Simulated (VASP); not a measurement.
# Sn4P11 in VASP: notebook

Runs on Sn4P11. Level: PBE. Tasks: single point.

All numbers are computed with VASP 6.6.1; they aren't measurements. Logs are shortened: lines on timing, memory, paths and dates and some standing lists are left out, and cuts for length are marked.

## Step 1: The cell of the first run

The cell holds a disordered packing, 15 atoms: a = 6.913 Å, b = 6.835 Å, c = 6.823 Å, α = 94.64°, β = 89.02°, γ = 92.48°.

## Step 2: Single point, PBE

The input, INCAR:

```
  PREC = Accurate
  ENCUT = 400
  EDIFF = 1E-6
  ISMEAR = -1
  SIGMA = 0.2585
  LREAL = Auto
  LASPH = T
  NELM = 120
  ALGO = Normal
  ISIF = 2
  LWAVE = F
  LCHARG = T
  GGA = PE
  LELF = T
  LVHAR = T
  ISYM = -1
  NBANDS = 68
  GGA_COMPAT = F
```

The input, KPOINTS:

```
explicit points
1
Reciprocal
  0.25000000   0.25000000   0.25000000 1
```

The input, POSCAR:

```
Sn4P11
1.0
    6.9109540000     -0.1477090000      0.0559190000
   -0.1477090000      6.8279300000     -0.2761220000
    0.0559190000     -0.2761220000      6.8173210000
Sn P
4 11
Direct
    0.9376073823      0.5859812942      0.0279014674
    0.4033583428      1.0422630594      0.6011674330
    0.8052072433      0.2008782408      0.5448649870
    0.2249749390      0.3501686698      0.9069119526
    0.3351213006      0.7472431245      0.2573837462
    0.4835547187      0.5311566624      0.6953307822
    0.1694617032      0.6401384002      0.5654101026
    0.6189267124      0.4624506855      0.1588206049
    0.9232466202      0.5335366509      0.3959520432
    0.1197599662     -0.0777826401      0.1353240729
    0.5143058071      0.7922924143      0.9148222446
    0.0969956960      1.0166693412      0.8497365563
    0.4102930844      1.0871583848      0.2101511970
    0.7618006494      0.1552522116      0.1946727198
   -0.2260638746      0.8120799643      0.3049152900
```

Potentials or basis: VASP PAW PBE potentials, release 64 (Sn_d, P).

Started as:

```sh
cat potpaw_PBE.64/Sn_d/POTCAR potpaw_PBE.64/P/POTCAR > POTCAR
mpirun -np 1 vasp_std > vasp.out
```

OUTCAR:

```text
PREC = Accurate
   ENCUT = 400
   EDIFF = 1E-6
   ISMEAR = -1
   LREAL = Auto
   LASPH = T
   NELM = 120
   ISIF = 2
   GGA = PE
   ISYM = -1

 ion  position               nearest neighbor table
   1  0.938  0.586  0.028-   8 2.50   9 2.56  15 2.62  10 2.63   4 2.69   5 3.29
   2  0.403  0.042  0.601-  12 2.70  13 2.71   3 2.97  11 2.97   5 3.00   4 3.12   7 3.12
   3  0.805  0.201  0.545-  14 2.41   9 2.66   2 2.97  15 3.01  12 3.28   6 3.33
   4  0.225  0.350  0.907-  12 2.41   6 2.61   1 2.69   2 3.12  13 3.17   7 3.22   8 3.27
   5  0.335  0.747  0.257-  10 2.17  13 2.40   7 2.52  11 2.66   8 2.86   2 3.00   1 3.29
   6  0.484  0.531  0.695-  11 2.24   7 2.52   4 2.61   3 3.33
   7  0.169  0.640  0.565-   9 2.14   5 2.52   6 2.52   2 3.12   4 3.22
   8  0.619  0.462  0.159-  14 2.39   1 2.50   9 2.68  15 2.70   5 2.86  13 2.93   4 3.27
   9  0.923  0.534  0.396-   7 2.14  15 2.34   1 2.56   3 2.66   8 2.68
  10  0.120  0.922  0.135-  12 2.11   5 2.17  13 2.30   1 2.63  15 2.74
  11  0.514  0.792  0.915-   6 2.24   5 2.66  13 2.84   2 2.97
  12  0.097  0.017  0.850-  10 2.11   4 2.41   2 2.70   3 3.28
  13  0.410  0.087  0.210-  10 2.30   5 2.40  14 2.46   2 2.71  11 2.84   8 2.93   4 3.17
  14  0.762  0.155  0.195-   8 2.39   3 2.41  13 2.46  15 2.53
  15  0.774  0.812  0.305-   9 2.34  14 2.53   1 2.62   8 2.70  10 2.74   3 3.01

IMPORTANT INFORMATION: All symmetrisations will be switched off!
NOSYMM: (Re-)initialisation of all symmetry stuff for point group C_1.

----------------------------------------------------------------------------------------

                                     Primitive cell

  volume of cell :     321.0000

  direct lattice vectors                    reciprocal lattice vectors
     6.910954000 -0.147709000  0.055919000     0.144772439  0.003088908 -0.001062384
    -0.147709000  6.827930000 -0.276122000     0.003088908  0.146763460  0.005919025
     0.055919000 -0.276122000  6.817321000    -0.001062384  0.005919025  0.146933639

  length of vectors
     6.912758500  6.835107124  6.823139740     0.144809285  0.146915246  0.147056648

  position of ions in fractional coordinates (direct lattice)
     0.937607382  0.585981294  0.027901467
     0.403358343  0.042263059  0.601167433
     0.805207243  0.200878241  0.544864987
     0.224974939  0.350168670  0.906911953
     0.335121301  0.747243125  0.257383746
     0.483554719  0.531156662  0.695330782
     0.169461703  0.640138400  0.565410103
     0.618926712  0.462450686  0.158820605
     0.923246620  0.533536651  0.395952043
     0.119759966  0.922217360  0.135324073
     0.514305807  0.792292414  0.914822245
     0.096995696  0.016669341  0.849736556
     0.410293084  0.087158385  0.210151197
     0.761800649  0.155252212  0.194672720
     0.773936125  0.812079964  0.304915290

  ion indices of the primitive-cell ions
   primitive index   ion index
                 1           1
                 2           2
                 3           3
                 4           4
                 5           5
                 6           6
                 7           7
                 8           8
                 9           9
                10          10
                11          11
                12          12
                13          13
                14          14
                15          15

----------------------------------------------------------------------------------------

 KPOINTS: explicit points

Read explicit list of k-points.

 Found      1 k-points:

 Following reciprocal coordinates:
            Coordinates               Weight
  0.250000  0.250000  0.250000      1.000000
   k-points           NKPTS =      1   k-points in BZ     NKDIM =      1   number of bands    NBANDS=     68
   number of dos      NEDOS =    301   number of ions     NIONS =     15
   total plane-waves  NPLWV = 110592
   dimension x,y,z NGX =    48 NGY =   48 NGZ =   48
   dimension x,y,z NGXF=    96 NGYF=   96 NGZF=   96
   ions per type =               4  11
[... 32 lines left out ...]
     AMIX_MAG =   1.60;   BMIX_MAG =  1.00
  volume/ion in A,a.u.               =      21.40       144.41
  Fermi-wavevector in a.u.,A,eV,Ry     =   1.149073  2.171432 17.964697  1.320368
  Thomas-Fermi vector in A             =   2.285744
   LORBIT       =      0    0 simple, 1 ext, 2 COOP (PROOUT), +10 PAW based schemes
   GGA     = PE    functional components
   LHFCALC =     F    Hartree Fock is set to
   AEXX    =    0.0000 exact exchange contribution
   IVDW    =     0    specifies the selected vdW correction
   LEPSILON=     F    determine dielectric tensor
   LRPA    =     F    only Hartree local field effects (RPA)
 non-spin polarized calculation
  energy-cutoff  :      400.00
  volume of cell :      321.00
 maximum number of plane-waves:      5839
 NGX is ok and might be reduce to    48
   NGX = 23   NGY = 23   NGZ = 23

 number of electron     111.0000004 magnetization

 Free energy of the ion-electron system (eV)
  ---------------------------------------------------
  ext. energy  EPLUGINS =         0.00000000
  ---------------------------------------------------
  free energy    TOTEN  =       -67.06562082 eV

  energy without entropy =      -65.50395782  energy(sigma->0) =      -66.28478932

 E-fermi :   6.7895     XC(G=0):  -9.9008

 val. band max:        6.7617848922   @ k =   0.2500   0.2500   0.2500
 cond. band min:       6.9690493479   @ k =   0.2500   0.2500   0.2500
 fundamental gap:      0.2072644556
 Fermi energy:         6.7895275695

 k-point     1 :       0.2500    0.2500    0.2500
  band No.  band energies     occupation
      1     -15.2690      2.00000
      2     -15.1564      2.00000
      3     -15.1024      2.00000
      4     -15.0698      2.00000
      5     -15.0540      2.00000
      6     -15.0377      2.00000
[... 59 lines left out ...]
     66       9.3836      0.00009
     67       9.6749      0.00003
 [bands above 67 left out]

------------------------ aborting loop because EDIFF is reached ----------------------------------------

  FORCE on cell =-STRESS in cart. coord.  units (eV):
  Direction    XX          YY          ZZ          XY          YZ          ZX
  --------------------------------------------------------------------------------------
  -------------------------------------------------------------------------------------
  Total       10.1620392     12.7329555     10.3062249     -0.1692544      6.9678226      4.6168070
  in kB       50.7208438     63.5528200     51.4405043     -0.8447836     34.7778465     23.0434404
  external PRESSURE =      55.2380560 kB  Pullay stress =       0.0000000 kB

 VOLUME and BASIS-vectors are now :
 -----------------------------------------------------------------------------
  energy-cutoff  :      400.00
  volume of cell :      321.00
      direct lattice vectors                 reciprocal lattice vectors
     6.910954000 -0.147709000  0.055919000     0.144772439  0.003088908 -0.001062384
    -0.147709000  6.827930000 -0.276122000     0.003088908  0.146763460  0.005919025
     0.055919000 -0.276122000  6.817321000    -0.001062384  0.005919025  0.146933639

 POSITION                                       TOTAL-FORCE (eV/Angst)
 -----------------------------------------------------------------------------------
      6.39477      3.85484      0.08084        -0.106320      0.464418     -1.587288
      2.81497      0.06299      4.10924         0.013120     -0.394277      0.223673
      5.56555      1.10220      3.70408         0.710436     -0.078630      2.396959
      1.55378      2.10728      6.09860         1.762312      0.692533      0.942010
      2.22003      4.98155      1.56708         1.022507     -0.463230     -0.438435
      3.30225      3.36328      4.62067        -0.308003      0.449812      0.324411
      1.10821      4.18967      3.68730         1.156479      0.749550      0.473926
      4.21795      3.02231      0.98965        -0.999486     -1.462907      0.195467
      6.32385      3.39725      2.60364         0.414617      0.241418     -0.032520
      0.69900      6.24178      0.67460        -0.114347      0.515704      0.693826
      3.48847      5.08115      6.04663        -0.079386     -0.804354     -0.563010
      0.71539     -0.13514      5.79375        -1.048744     -0.820588     -1.776822
      2.83439      0.47648      1.43154        -0.400930      0.590080      0.166330
      5.25272      0.89377      1.32688        -2.072335      0.662365     -1.826568
      5.24574      5.34631      1.89775         0.050081     -0.341893      0.808041
 -----------------------------------------------------------------------------------
    total drift:                                0.002170     -0.001067      0.001455

  FREE ENERGIE OF THE ION-ELECTRON SYSTEM (eV)
  ---------------------------------------------------
  free  energy   TOTEN  =       -67.0656208247 eV

  energy  without entropy=      -65.5039578189  energy(sigma->0) =      -66.28478932
```

Wall time 26 s (1 thread of Intel Xeon 6975P-C (Granite Rapids), shared host); peak memory 0.3 GiB.

Results:

```
Free energy            : -67.0656 eV
Pressure               : 5.5 GPa
Largest force          : 2.841 eV/Å
Band gap on the k mesh : zero (an odd number of electrons rules out a gap without spin polarisation)
```

Forces in eV/Å, atoms in the order of the input:
```
Sn  -0.106  0.464 -1.587
Sn   0.013 -0.394  0.224
Sn   0.710 -0.079  2.397
Sn   1.762  0.693  0.942
P    1.023 -0.463 -0.438
P   -0.308  0.450  0.324
P    1.156  0.750  0.474
P   -0.999 -1.463  0.195
P    0.415  0.241 -0.033
P   -0.114  0.516  0.694
P   -0.079 -0.804 -0.563
P   -1.049 -0.821 -1.777
P   -0.401  0.590  0.166
P   -2.072  0.662 -1.827
P    0.050 -0.342  0.808
```

Stress tensor (GPa, compression positive):
```
 5.07 -0.08  2.30
-0.08  6.36  3.48
 2.30  3.48  5.14
```

Levels at points of the mesh, in eV from the Fermi level:
```csv
k point,band 52,band 53,band 54,band 55,band 56,band 57,band 58,band 59,band 60,band 61
"(0.25, 0.25, 0.25)",-1.10,-0.85,-0.60,-0.19,-0.03,0.18,0.69,1.02,1.08,1.30
```

Caveat: the atoms stand as in a frame of molecular dynamics; so wide a smearing shifts energies and pressures; spin-orbit coupling is left out, which moves the levels of the heavy elements.

## Step 3: Single point, PBE

The input, INCAR:

```
ALGO = Normal
EDIFF = 1E-6
ENCUT = 400
GGA = PE
GGA_COMPAT = False
ISIF = 2
ISMEAR = -1
ISYM = -1
LASPH = True
LCHARG = True
LELF = True
LREAL = Auto
LVHAR = True
LWAVE = False
NBANDS = 68
NELM = 120
PREC = Accurate
SIGMA = 0.1861
```

KPOINTS is that of step 2.

The input, POSCAR:

```
Sn4P11
1.0
    6.9109540000     -0.1477090000      0.0559190000
   -0.1477090000      6.8279300000     -0.2761220000
    0.0559190000     -0.2761220000      6.8173210000
Sn P
4 11
Direct
    0.8780222407      0.6133726434     -0.0345438398
    0.3444295256      0.0643476421      0.6420200318
    0.8174721665      0.2241815782      0.6105276896
    0.2376883009      0.3937811283      0.9810637259
    0.4000909903      0.7337538361      0.1253351410
    0.4491891338      0.5095872816      0.6705804307
    0.0744092610      0.6223716253      0.5973445590
    0.6418628882      0.2881430646      0.1455217245
    0.9996341937      0.4218452734      0.2842041934
    0.0133694383      1.1120194069      0.0419303150
    0.5701177838      0.7483124350      0.8569306198
   -0.0370855011     -0.0742046724      0.7402581222
    0.3632177295      0.0593894553      0.2355788972
    0.7082172932     -0.0266349506      0.1819353528
    0.8116547693      0.6225451448      0.3457455630
```

Potentials or basis: VASP PAW PBE potentials, release 64 (Sn_d, P).

Started as:

```sh
cat potpaw_PBE.64/Sn_d/POTCAR potpaw_PBE.64/P/POTCAR > POTCAR
mpirun -np 1 vasp_std > vasp.out
```

Wall time 21 s (1 thread of Intel Xeon 6975P-C (Granite Rapids), shared host); peak memory 0.3 GiB.

It converged, with:

| Quantity | Value |
| --- | --- |
| Free energy | -68.2905 eV |
| Pressure | 3.9 GPa |
| Largest force | 5.397 eV/Å |
| Band gap on the k mesh | zero (an odd number of electrons rules out a gap without spin polarisation) |

Forces on the atoms (eV/Å):
```
Sn   0.294 -0.400 -1.068
Sn  -0.090 -0.514 -0.324
Sn  -0.366  0.452 -0.461
Sn   1.436  0.450 -0.784
P    0.588  1.259  0.811
P   -0.950 -0.340 -0.578
P    0.036 -0.157 -1.672
P   -1.098 -0.557 -0.271
P    3.310 -3.879  1.766
P   -0.986 -0.794 -0.499
P   -1.512  0.937 -0.167
P    1.882 -0.082  1.096
P    0.092 -0.903 -0.456
P   -0.405  1.705  0.670
P   -2.231  2.824  1.936
```

Stress tensor (GPa, compression positive):
```
 2.96 -0.34  1.13
-0.34  5.54 -0.13
 1.13 -0.13  3.21
```

Levels at points of the mesh, in eV from the Fermi level:
| k point | band 52 | band 53 | band 54 | band 55 | band 56 | band 57 | band 58 | band 59 | band 60 | band 61 |
| --- | --- | --- | --- | --- | --- | --- | --- | --- | --- | --- |
| (0.25, 0.25, 0.25) | -1.34 | -1.08 | -0.55 | -0.34 | -0.05 | 0.47 | 0.59 | 0.92 | 1.14 | 1.53 |

Caveat: the atoms stand as in a frame of molecular dynamics; spin-orbit coupling is left out, which moves the levels of the heavy elements.

## Step 4: Single point, PBE

INCAR is that of step 3.

KPOINTS is that of step 3.

The input, POSCAR:

```
Sn4P11
1.0
    6.9109540000     -0.1477090000      0.0559190000
   -0.1477090000      6.8279300000     -0.2761220000
    0.0559190000     -0.2761220000      6.8173210000
Sn P
4 11
Direct
    0.8114723138      0.6546819973     -0.0092528455
    0.3059648667      0.1260738175      0.6372452618
    0.8242259946      0.1290080933      0.6155997465
    0.2118691605      0.4094150221      1.0639721942
    0.4477268863      0.7496819602      0.0707247381
    0.4621918570      0.5898826044      0.4515693566
   -0.0274559334      0.5927789903      0.6744842481
    0.6659740543      0.2735198512     -0.0350097575
    0.9613885191      0.3662886608      0.3385843901
    0.0929251456      1.0846054840      0.1734756445
    0.4796807849      0.8215160876      0.7371820097
    0.0006421495     -0.1059466672      0.8340252551
    0.2665651592     -0.1232972883      0.3158555757
    0.7553269126      0.0583666498      0.1859606127
    0.7718633402      0.7386944953      0.5046904752
```

Started as:

```sh
cat potpaw_PBE.64/Sn_d/POTCAR potpaw_PBE.64/P/POTCAR > POTCAR
mpirun -np 1 vasp_std > vasp.out
```

Run time: 25 s. Hardware: 1 thread of Intel Xeon 6975P-C (Granite Rapids), shared host; peak memory 0.3 GiB.

The run converged. Its results:

```
Free energy            : -68.6195 eV
Pressure               : 3.4 GPa
Largest force          : 3.979 eV/Å
Band gap on the k mesh : zero (an odd number of electrons rules out a gap without spin polarisation)
```

Forces on the atoms (eV/Å):
```
Sn  -1.179 -1.765  3.366
Sn   0.408  0.608  0.194
Sn  -0.787  0.722  0.289
Sn   1.309  1.526 -0.918
P   -0.280  0.349 -0.020
P    1.015  1.102  0.619
P    1.434 -1.025 -1.809
P   -0.723 -1.096  0.155
P    0.024 -0.081  1.066
P   -1.900 -0.528 -0.553
P    0.440 -1.472 -0.388
P    2.112  1.839  0.133
P   -0.330 -0.133  0.088
P    0.400  0.810 -1.135
P   -1.943 -0.855 -1.088
```

Stress tensor (GPa, compression positive):
```
 2.45  2.95  0.43
 2.95  5.52 -2.78
 0.43 -2.78  2.34
```

Levels at points of the mesh, in eV from the Fermi level:
```csv
k point,band 52,band 53,band 54,band 55,band 56,band 57,band 58,band 59
"(0.25, 0.25, 0.25)",-1.51,-1.20,-0.72,-0.27,0.04,0.27,0.49,0.87
```

Caveat: the atoms stand as in a frame of molecular dynamics; spin-orbit coupling is left out, which moves the levels of the heavy elements.

## Step 5: Single point, PBE

The input, INCAR:

```
PREC     = Accurate       # precision mode
ENCUT    = 400            # plane-wave cutoff, eV
EDIFF    = 1E-6           # SCF threshold, eV
ISMEAR   = -1             # smearing method
SIGMA    = 0.1861         # smearing width, eV
LREAL    = Auto         
LASPH    = T              # aspherical terms in the spheres
NELM     = 120            # most SCF steps
ALGO     = Normal         # electronic algorithm
ISIF     = 2              # what is computed and relaxed
LWAVE    = F              # write WAVECAR
LCHARG   = T              # write CHGCAR
GGA      = PE             # functional
LELF     = T              # ELF
LVHAR    = T            
NBANDS   = 68             # bands
ISYM     = -1           
GGA_COMPAT= F
```

KPOINTS is that of step 4.

The input, POSCAR:

```
Sn4P11
1.0
    6.9109540000     -0.1477090000      0.0559190000
   -0.1477090000      6.8279300000     -0.2761220000
    0.0559190000     -0.2761220000      6.8173210000
Sn P
4 11
Direct
    0.8152456684      0.5034616182      0.0814660343
    0.3090733406      0.1950984396      0.6064514051
    0.8012415791      0.0850871567      0.6152192053
    0.2923436150      0.4301821374      1.0013680139
    0.4786976119      0.8334933309      0.0193725004
    0.3926782537      0.6121193317      0.5802175721
   -0.0488812131      0.6016311110      0.6822393979
    0.5951260039      0.2156114735     -0.0365650642
    1.0013709894      0.3586458987      0.4078109801
    0.0163767957      1.1568754912      0.1463659992
    0.5085496734      0.8707685840      0.7196115268
   -0.0247108851     -0.0692160218      0.8689704859
    0.2008921382     -0.0822415025      0.2021649889
    0.6576035958      0.0660118617      0.2197883585
    0.7211952839      0.6691334273      0.4600689833
```

Started as:

```sh
cat potpaw_PBE.64/Sn_d/POTCAR potpaw_PBE.64/P/POTCAR > POTCAR
mpirun -np 1 vasp_std > vasp.out
```

Wall time 24 s (1 thread of Intel Xeon 6975P-C (Granite Rapids), shared host); peak memory 0.3 GiB.

The run converged. Its results:

| Quantity | Value |
| --- | --- |
| Free energy | -69.2787 eV |
| Pressure | 3.6 GPa |
| Largest force | 2.694 eV/Å |
| Band gap on the k mesh | zero (an odd number of electrons rules out a gap without spin polarisation) |

Forces on the atoms (eV/Å):
```
Sn   1.015  1.249 -0.112
Sn  -0.653 -0.526 -0.485
Sn   0.168  1.126 -1.101
Sn  -0.525  0.537  0.378
P   -0.594 -0.264  2.614
P    0.201 -0.677 -1.279
P    0.097  0.471 -0.379
P   -0.359  0.392 -0.020
P    0.197  0.995  1.056
P   -0.427 -0.876 -1.463
P    0.266  0.076 -0.578
P    1.198 -1.197  0.645
P    0.226 -0.951  0.581
P   -0.090 -0.296 -0.737
P   -0.718 -0.060  0.881
```

Stress tensor (GPa, compression positive):
```
0.85 3.19 3.55
3.19 6.14 1.42
3.55 1.42 3.91
```

Levels at points of the mesh, in eV from the Fermi level:
| k point | band 51 | band 52 | band 53 | band 54 | band 55 | band 56 | band 57 | band 58 | band 59 | band 60 |
| --- | --- | --- | --- | --- | --- | --- | --- | --- | --- | --- |
| (0.25, 0.25, 0.25) | -1.45 | -1.32 | -0.93 | -0.57 | -0.39 | 0.05 | 0.31 | 0.52 | 0.84 | 1.23 |

Caveat: the atoms stand as in a frame of molecular dynamics; spin-orbit coupling is left out, which moves the levels of the heavy elements.

## Step 6: Summary

| cell | smearing | gap on the mesh (eV) | pressure (GPa) | largest force (eV/Å) |
| --- | --- | --- | --- | --- |
| as given, atomic positions A | fermi-dirac 0.2585 eV | none | 5.5 | 2.84 |
| as given, atomic positions B | fermi-dirac 0.1861 eV | none | 3.9 | 5.40 |
| as given, atomic positions C | fermi-dirac 0.1861 eV | none | 3.4 | 3.98 |
| as given, atomic positions D | fermi-dirac 0.1861 eV | none | 3.6 | 2.69 |

Alike in all rows: task single point; level PBE; potentials or basis VASP PAW PBE potentials, release 64 (Sn_d, P); no spin polarisation; k mesh 1 × 1 × 1, shifted; cutoff (eV) 400.

Caveats: the atoms stand as in a frame of molecular dynamics; spin-orbit coupling is left out, which moves the levels of the heavy elements; so wide a smearing shifts energies and pressures (at least some runs).

Absolute energies hang on the potentials; compare differences alone.

The gap in the log of VASP goes by the Fermi energy; the results here count the filled bands.